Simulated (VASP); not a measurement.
These are LDA (Ceperley-Alder, Perdew-Zunger), VASP's LDA PAW potentials (set 64) (plane waves; VASP) values and carry that method's errors.

VASP ran on this input.

**INCAR**
```
ALGO=Normal
EDIFF=1E-6
EDIFFG=-0.02
ENCUT=500
IBRION=2
ISIF=3
ISMEAR=0
LASPH=.True.
LCHARG=.False.
LREAL=.False.
LWAVE=.False.
NELM=100
NSW=40
PREC=Accurate
PSTRESS=300
SIGMA=0.05
SYSTEM=KCl
```

**POSCAR**
```
KCl
1
    0.0000000000     2.7101503245     2.7101503245
    2.7101503245     0.0000000000     2.7101503245
    2.7101503245     2.7101503245     0.0000000000
K Cl
1 1
Direct
  0.0000000000   0.0000000000   0.0000000000
  0.5000000000   0.5000000000   0.5000000000
```

KPOINTS:
```
kpoints
0
G
  8 8 8
0 0 0
```

POTCAR, in this order: K_sv Cl (LDA.64 set). Program: vasp_std.

The run wrote:

### OSZICAR
```
       N       E                     dE             d eps       ncg     rms          rms(c)
DAV:   1     0.115806481615E+03    0.11581E+03   -0.76449E+03   696   0.124E+03
DAV:   2    -0.788356312936E+00   -0.11659E+03   -0.10573E+03   884   0.314E+02
DAV:   3    -0.675584720000E+01   -0.59675E+01   -0.59336E+01   884   0.621E+01
DAV:   4    -0.693720713803E+01   -0.18136E+00   -0.18103E+00  1132   0.116E+01
DAV:   5    -0.694252608956E+01   -0.53190E-02   -0.53184E-02   928   0.153E+00    0.942E+00
DAV:   6    -0.669332795960E+01    0.24920E+00   -0.46370E-01   860   0.499E+00    0.688E+00
DAV:   7    -0.667128055013E+01    0.22047E-01   -0.15412E-01   980   0.274E+00    0.275E+00
DAV:   8    -0.666990737659E+01    0.13732E-02   -0.20449E-02   880   0.148E+00    0.290E-01
DAV:   9    -0.666983516326E+01    0.72213E-04   -0.63401E-04   912   0.261E-01    0.814E-02
DAV:  10    -0.666986421737E+01   -0.29054E-04   -0.14714E-04   928   0.119E-01    0.405E-02
DAV:  11    -0.666985819694E+01    0.60204E-05   -0.20718E-05   912   0.454E-02    0.135E-02
DAV:  12    -0.666985765101E+01    0.54593E-06   -0.51982E-06   904   0.241E-02
   1 F= 0.78468167E+00 E0= 0.78468167E+00  d E =0.784682E+00
       N       E                     dE             d eps       ncg     rms          rms(c)
DAV:   1    -0.850427055779E+01   -0.18344E+01   -0.81957E+01   872   0.108E+02    0.174E+01
DAV:   2    -0.589048618734E+01    0.26138E+01   -0.54984E+00   768   0.272E+01    0.491E+00
DAV:   3    -0.528859637386E+01    0.60189E+00   -0.21657E+00  1204   0.145E+01    0.277E+00
DAV:   4    -0.530119468432E+01   -0.12598E-01   -0.63216E-02  1128   0.162E+00    0.180E+00
DAV:   5    -0.531619986391E+01   -0.15005E-01   -0.29951E-02  1092   0.728E-01    0.269E-01
DAV:   6    -0.531726948684E+01   -0.10696E-02   -0.95721E-04   972   0.261E-01    0.100E-01
DAV:   7    -0.531737502032E+01   -0.10553E-03   -0.26496E-04  1180   0.124E-01    0.159E-02
DAV:   8    -0.531737446878E+01    0.55154E-06   -0.45508E-06   828   0.233E-02
   2 F= 0.87502214E+00 E0= 0.87502214E+00  d E =0.903405E-01
       N       E                     dE             d eps       ncg     rms          rms(c)
DAV:   1    -0.714536328871E+01   -0.18280E+01   -0.24748E+01   820   0.599E+01    0.660E+00
DAV:   2    -0.642694515470E+01    0.71842E+00   -0.21804E+00  1008   0.146E+01    0.417E+00
DAV:   3    -0.620875722964E+01    0.21819E+00   -0.53492E-01  1260   0.719E+00    0.348E+00
DAV:   4    -0.620877655650E+01   -0.19327E-04   -0.24144E-02  1144   0.992E-01    0.160E+00
DAV:   5    -0.621016404302E+01   -0.13875E-02   -0.26456E-02  1128   0.103E+00    0.211E-01
DAV:   6    -0.621011820133E+01    0.45842E-04   -0.36884E-04   832   0.172E-01    0.132E-01
DAV:   7    -0.621011183767E+01    0.63637E-05   -0.11404E-04  1280   0.103E-01    0.211E-02
DAV:   8    -0.621011447238E+01   -0.26347E-05   -0.41435E-06   864   0.261E-02    0.174E-02
DAV:   9    -0.621011430032E+01    0.17206E-06   -0.42247E-07   544   0.537E-03
   3 F= 0.68289385E+00 E0= 0.68289385E+00  d E =-.101788E+00
       N       E                     dE             d eps       ncg     rms          rms(c)
DAV:   1    -0.619862345014E+01    0.11491E-01   -0.67260E-03   864   0.978E-01    0.105E-01
DAV:   2    -0.619841923041E+01    0.20422E-03   -0.54133E-04   856   0.246E-01    0.538E-02
DAV:   3    -0.619836416033E+01    0.55070E-04   -0.19322E-04  1236   0.140E-01    0.410E-02
DAV:   4    -0.619836567480E+01   -0.15145E-05   -0.45206E-06   940   0.193E-02    0.194E-02
DAV:   5    -0.619836648053E+01   -0.80573E-06   -0.51095E-06  1080   0.110E-02
   4 F= 0.68282899E+00 E0= 0.68282899E+00  d E =-.101853E+00
```

**OUTCAR**
```
------------------------ aborting loop because EDIFF is reached ----------------------------------------
  FORCE on cell =-STRESS in cart. coord.  units (eV):
  Direction    XX          YY          ZZ          XY          YZ          ZX
  --------------------------------------------------------------------------------------
  Total        6.8726644      6.8726644      6.8726644     -0.0000000      0.0000000      0.0000000
  in kB      299.6280710    299.6280710    299.6280710     -0.0000000      0.0000000      0.0000000
  external PRESSURE =      -0.3719290 kB  Pullay stress =     300.0000000 kB
  volume of cell :       36.75
      direct lattice vectors                 reciprocal lattice vectors
     0.000000000  2.638807697  2.638807697    -0.189479514  0.189479514  0.189479514
     2.638807697  0.000000000  2.638807697     0.189479514 -0.189479514  0.189479514
     2.638807697  2.638807697 -0.000000000     0.189479514  0.189479514 -0.189479514
  FREE ENERGIE OF THE ION-ELECTRON SYSTEM (eV)
  ---------------------------------------------------
  free  energy   TOTEN  =        -6.1983664805 eV

  energy  without entropy=       -6.1983664805  energy(sigma->0) =       -6.19836648
  enthalpy is  TOTEN    =         0.6828289863 eV   P V=        6.8811954669

 reached required accuracy - stopping structural energy minimisation
```
(Selected blocks of OUTCAR.)

CONTCAR:
```
KCl
   1.00000000000000
     0.0000000000000000    2.6388076970742378    2.6388076970742378
     2.6388076970742378    0.0000000000000000    2.6388076970742378
     2.6388076970742378    2.6388076970742378   -0.0000000000000000
  K               Cl
     1     1
Direct
     0.0000000000000000    0.0000000000000000    0.0000000000000000
     0.5000000000000000    0.5000000000000000    0.5000000000000000
```

OUTCAR:
```
 val. band max:        1.1620189927   @ k =   0.0000   0.0000   0.0000

 cond. band min:       6.0160831329   @ k =   0.5000   0.5000   0.0000


 Fermi energy:         1.4227381861

 k-point     1 :       0.0000    0.0000    0.0000
  band No.  band energies     occupation
      1     -25.0648      2.00000
      2     -11.7951      2.00000
      3      -8.6725      2.00000
      4      -8.6725      2.00000
      5      -8.6725      2.00000
      6       1.1620      2.00000
      7       1.1620      2.00000
      8       1.1620      2.00000
      9       8.3786      0.00000
     10       8.8038      0.00000
     11       8.8038      0.00000
     12       8.8038      0.00000

 k-point     2 :       0.1250    0.0000    0.0000
  band No.  band energies     occupation
      1     -25.0420      2.00000
      2     -11.9580      2.00000
      3      -8.6762      2.00000
      4      -8.6762      2.00000
      5      -8.4941      2.00000
      6       0.7044      2.00000
      7       0.9544      2.00000
      8       0.9544      2.00000
      9       8.6555      0.00000
     10       9.0862      0.00000
     11       9.1376      0.00000
     12       9.1376      0.00000

 k-point     3 :       0.2500    0.0000    0.0000
  band No.  band energies     occupation
      1     -24.9860      2.00000
      2     -12.3022      2.00000
      3      -8.6846      2.00000
      4      -8.6846      2.00000
      5      -8.1040      2.00000
      6      -0.2281      2.00000
      7       0.5081      2.00000
      8       0.5081      2.00000
      9       8.7229      0.00000
     10      10.0846      0.00000
     11      10.0846      0.00000
     12      10.4790      0.00000

 k-point     4 :       0.3750    0.0000    0.0000
  band No.  band energies     occupation
      1     -24.9290      2.00000
      2     -12.6015      2.00000
      3      -8.6921      2.00000
      4      -8.6921      2.00000
      5      -7.7426      2.00000
      6      -1.0269      2.00000
...
```

Energy and stress use the plane-wave basis of the starting cell.

The compound is KCl in the rock salt structure. This run relaxes it under an external pressure of 30 GPa, where real KCl takes the CsCl structure, so the compressed rock salt cell is hypothetical. Symmetry was kept, so distortions that lower it aren't found.
